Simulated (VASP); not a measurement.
Level of theory: PBEsol GGA, VASP's PBE PAW potentials (set 64) (plane waves; VASP).

The input files of a VASP run:

File KPOINTS:
```
Automatic mesh
0
Gamma
18 18 18
0 0 0
```

File POSCAR:
```
FeO
1
    0.0000000000     2.1337720000     2.1337720000
    2.1337720000     0.0000000000     2.1337720000
    2.1337720000     2.1337720000     0.0000000000
Fe O
1 1
Direct
  0.0000000000   0.0000000000   0.0000000000
  0.5000000000   0.5000000000   0.5000000000
```

**INCAR**
```
! general
SYSTEM  = FeO
PREC    = Accurate
ENCUT   = 400
LREAL   = .False.
LASPH   = .True.

! electronic loop
EDIFF   = 1E-6
NELM    = 100
ALGO    = Normal
LMAXMIX = 4

! smearing
ISMEAR  = -1
SIGMA   = 0.1

! functional
GGA     = PS

! spin
ISPIN   = 2

! ions
ISIF    = 2

! output
LWAVE   = .False.
LCHARG  = .False.
LORBIT  = 11
```

POTCAR, in this order: Fe O (PBE.64 set). Program: vasp_std. The INCAR's line for the spin-polarised start is left out here.

The run wrote:

**OUTCAR**
```
 ion  position               nearest neighbor table
   1  0.000  0.000  0.000-   2 2.13   2 2.13   2 2.13   2 2.13   2 2.13   2 2.13
   2  0.500  0.500  0.500-   1 2.13   1 2.13   1 2.13   1 2.13   1 2.13   1 2.13
  LATTYP: Found a face centered cubic cell.
 ALAT       =     4.2675440000
 Subroutine PRICEL returns:
 Original cell was already a primitive cell.
 Subroutine GETGRP returns: Found 48 space group operations
The static configuration has the point symmetry O_h .
The dynamic configuration has the point symmetry O_h .
The overall configuration has the point symmetry O_h .
 Subroutine INISYM returns: Found 48 space group operations
 Subroutine IBZKPT returns following result:
 Found    195 irreducible k-points:

 Following reciprocal coordinates:
            Coordinates               Weight
  0.000000  0.000000  0.000000      1.000000
  0.055556  0.000000  0.000000      8.000000
  0.111111  0.000000  0.000000      8.000000
  0.166667  0.000000  0.000000      8.000000
  0.222222  0.000000  0.000000      8.000000
  0.277778  0.000000  0.000000      8.000000
  0.333333  0.000000  0.000000      8.000000
  0.388889  0.000000  0.000000      8.000000
...
```

**OSZICAR**
```
       N       E                     dE             d eps       ncg     rms          rms(c)
DAV:   1     0.619206779901E+02    0.61921E+02   -0.64621E+03 10792   0.108E+03
DAV:   2    -0.142853849234E+02   -0.76206E+02   -0.66333E+02 10763   0.230E+02
DAV:   3    -0.184316628055E+02   -0.41463E+01   -0.40501E+01 11640   0.617E+01
DAV:   4    -0.184712096236E+02   -0.39547E-01   -0.39523E-01 11150   0.593E+00
DAV:   5    -0.184716057461E+02   -0.39612E-03   -0.39612E-03 11405   0.621E-01    0.160E+01
DAV:   6    -0.165296159625E+02    0.19420E+01   -0.19881E+01 12310   0.755E+01    0.185E+01
DAV:   7    -0.159177328103E+02    0.61188E+00   -0.35056E+00 12544   0.444E+01    0.944E+00
DAV:   8    -0.159162490991E+02    0.14837E-02   -0.18532E-01 11716   0.566E+00    0.551E+00
DAV:   9    -0.158900942672E+02    0.26155E-01   -0.82768E-02 16012   0.563E+00    0.136E+00
DAV:  10    -0.158939938651E+02   -0.38996E-02   -0.16718E-02 14337   0.310E+00    0.229E-01
DAV:  11    -0.158935349270E+02    0.45894E-03   -0.38944E-03 14811   0.941E-01    0.602E-02
DAV:  12    -0.158935573244E+02   -0.22397E-04   -0.17002E-04 10275   0.133E-01    0.451E-02
DAV:  13    -0.158935637008E+02   -0.63763E-05   -0.19296E-05 13920   0.688E-02    0.195E-02
DAV:  14    -0.158935643540E+02   -0.65328E-06   -0.72685E-06 14938   0.388E-02
   1 F= -.15893564E+02 E0= -.15870535E+02  d E =-.460578E-01  mag=     3.9889
```

File OUTCAR:
```
------------------------ aborting loop because EDIFF is reached ----------------------------------------
  FORCE on cell =-STRESS in cart. coord.  units (eV):
  Direction    XX          YY          ZZ          XY          YZ          ZX
  --------------------------------------------------------------------------------------
  Total       -1.0129361     -1.0129361     -1.0129361     -0.0000000     -0.0000000     -0.0000000
  in kB      -83.5254030    -83.5254030    -83.5254030     -0.0000000     -0.0000000     -0.0000000
  external PRESSURE =     -83.5254030 kB  Pullay stress =       0.0000000 kB
  volume of cell :       19.43
      direct lattice vectors                 reciprocal lattice vectors
     0.000000000  2.133772000  2.133772000    -0.234326817  0.234326817  0.234326817
     2.133772000  0.000000000  2.133772000     0.234326817 -0.234326817  0.234326817
     2.133772000  2.133772000  0.000000000     0.234326817  0.234326817 -0.234326817
 POSITION                                       TOTAL-FORCE (eV/Angst)
 -----------------------------------------------------------------------------------
      0.00000      0.00000      0.00000         0.000000     -0.000000      0.000000
      2.13377      2.13377      2.13377         0.000000      0.000000     -0.000000
 -----------------------------------------------------------------------------------
    total drift:                                0.000000      0.000000      0.000000
  FREE ENERGIE OF THE ION-ELECTRON SYSTEM (eV)
  ---------------------------------------------------
  free  energy   TOTEN  =       -15.8935643540 eV

  energy  without entropy=      -15.8475065358  energy(sigma->0) =      -15.87053544

 total charge

# of ion       s       p       d       tot
------------------------------------------
    1        0.301   0.385   6.108   6.794
    2        1.577   3.445   0.000   5.021
--------------------------------------------------
tot          1.877   3.830   6.108  11.815

 magnetization (x)

# of ion       s       p       d       tot
------------------------------------------
    1        0.026   0.022   3.550   3.598
    2        0.032   0.276   0.000   0.308
--------------------------------------------------
tot          0.058   0.298   3.550   3.906
```
(Selected blocks of OUTCAR.)

### OUTCAR
```
 val. band max:        6.3842549637   @ k =  -0.2778   0.1667   0.0000

 cond. band min:       6.3881651908   @ k =  -0.3333   0.3333   0.1667


 Fermi energy:         6.3859446077

 spin component 1

 k-point     1 :       0.0000    0.0000    0.0000
  band No.  band energies     occupation
      1     -14.5520      1.00000
      2       2.4462      1.00000
      3       2.4462      1.00000
      4       2.4462      1.00000
      5       2.5008      1.00000
      6       2.5008      1.00000
      7       2.5008      1.00000
      8       2.7459      1.00000
      9       2.7459      1.00000
     10       6.5548      0.15594
     11      21.7372      0.00000
     12      23.5252      0.00000
     13      23.5252      0.00000

 k-point     2 :       0.0556    0.0000    0.0000
  band No.  band energies     occupation
      1     -14.5183      1.00000
      2       1.9654      1.00000
      3       2.0080      1.00000
      4       2.0080      1.00000
      5       2.5513      1.00000
      6       2.5513      1.00000
      7       2.7660      1.00000
      8       3.1749      1.00000
      9       3.1749      1.00000
     10       6.7913      0.01706
     11      21.1245      0.00000
     12      23.4461      0.00000
     13      23.4461      0.00000

 k-point     3 :       0.1111    0.0000    0.0000
  band No.  band energies     occupation
      1     -14.4211      1.00000
      2       1.2615      1.00000
      3       1.4937      1.00000
      4       1.4937      1.00000
      5       2.6218      1.00000
      6       2.6218      1.00000
      7       2.9365      1.00000
      8       3.7333      1.00000
      9       3.7333      1.00000
     10       7.3803      0.00005
     11      19.9682      0.00000
     12      23.1346      0.00000
     13      23.1346      0.00000

 k-point     4 :       0.1667    0.0000    0.0000
  band No.  band energies     occupation
      1     -14.2691      1.00000
...
```

At this cut-off the stress carries a Pulay error, which pulls relaxed volumes low. The run has a spin-polarised start. Other spin orders were not tried in this run.

The structure comes from a computed database's FeO entry; how it stands against other phases isn't given here. The cell was not relaxed at this level. The run is one of a series of settings (GGA = PS against the base run), some of them coarse on purpose.
